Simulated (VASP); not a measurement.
LiCl (rock salt) is relaxed at rising pressure, each step from the one before. Symmetry mostly holds the structure type, and other phases were not tried. The mesh follows the cell, and a change of mesh leaves a small step in the series.

```xyz
2
Lattice="0.0000 2.5309 2.5309 2.5309 0.0000 2.5309 2.5309 2.5309 0.0000" Properties=species:S:1:pos:R:3 pbc="T T T"
Li     0.0000     0.0000     0.0000
Cl     2.5309     2.5309     2.5309
```

Level of theory: PBEsol GGA, VASP's PBE PAW potentials (set 64) (plane waves; VASP). Settings: 620 eV cut-off, 9×9×9 Γ-centred mesh, Gaussian smearing of 0.050 eV, potentials Li_sv Cl.

```json
[
 {"P (GPa)": "0", "V (Å³/atom)": "16.21", "H − H(0) (eV/atom)": "0.000", "space group": "Fm-3m", "k-mesh": "9×9×9"},
 {"P (GPa)": "5", "V (Å³/atom)": "[?]", "H − H(0) (eV/atom)": "[?]", "space group": "Fm-3m", "k-mesh": "9×9×9"},
 {"P (GPa)": "10", "V (Å³/atom)": "[?]", "H − H(0) (eV/atom)": "[?]", "space group": "Fm-3m", "k-mesh": "10×10×10"},
 {"P (GPa)": "20", "V (Å³/atom)": "12.04", "H − H(0) (eV/atom)": "1.706", "space group": "Fm-3m", "k-mesh": "10×10×10"},
 {"P (GPa)": "30", "V (Å³/atom)": "11.13", "H − H(0) (eV/atom)": "2.429", "space group": "Fm-3m", "k-mesh": "10×10×10"},
 {"P (GPa)": "45", "V (Å³/atom)": "10.19", "H − H(0) (eV/atom)": "3.426", "space group": "Fm-3m", "k-mesh": "10×10×10"}
]
```

**Question.** Fill in the missing entries.

**Answer.** 
- 10, V (Å³/atom): 13.44
- 10, H − H(0) (eV/atom): 0.913
- 5, V (Å³/atom): 14.54
- 5, H − H(0) (eV/atom): 0.478

Pressures at which the relaxation failed are left out.

The compound is LiCl in the rock salt structure.
